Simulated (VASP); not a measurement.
Consider the following.

```xyz
3
Lattice="0.0000 2.9333 2.9333 2.9333 0.0000 2.9333 2.9333 2.9333 0.0000" Properties=species:S:1:pos:R:3 pbc="T T T"
Sr     0.0000     0.0000     0.0000
F      1.4667     1.4667     1.4667
F      4.4000     4.4000     4.4000
```

Method: PBE GGA, VASP's PBE PAW potentials (set 64) (plane waves; VASP 6.6.1). Run with 600 eV cut-off, 6×6×6 Γ-centred mesh, Gaussian smearing of 0.050 eV, potentials Sr_sv F.

Stress in GPa, positive for a compressed cell; the cube axes lie along x, y and z, and the ions stay on their sites.

| strain | σxx | σyy | σzz |
|---|---|---|---|
| none | -0.17 | -0.17 | -0.17 |
| εxx = -1.0 % | 1.01 | 0.25 | 0.25 |
| εxx = +2.0 % | -2.40 | -0.90 | -0.90 |

Problem. Fit C11 and C12 to these rows, and predict the stress for εxx = -3.0 %.

Solution. Least squares on Δσ_i = −C11 ε_i − C12 (ε_j + ε_k) over all components shown gives C11 = 113 GPa and C12 = 38 GPa, and so σxx, σyy, σzz = 3.21, 0.96, 0.96 GPa. The run gave 3.49, 1.17, 1.17 GPa; the difference holds the non-linear terms and numerical noise.

Left out are shears, moved atoms, failed runs and, from the fit, strains over 2.5 %.

The compound is SrF2 in the fluorite structure.
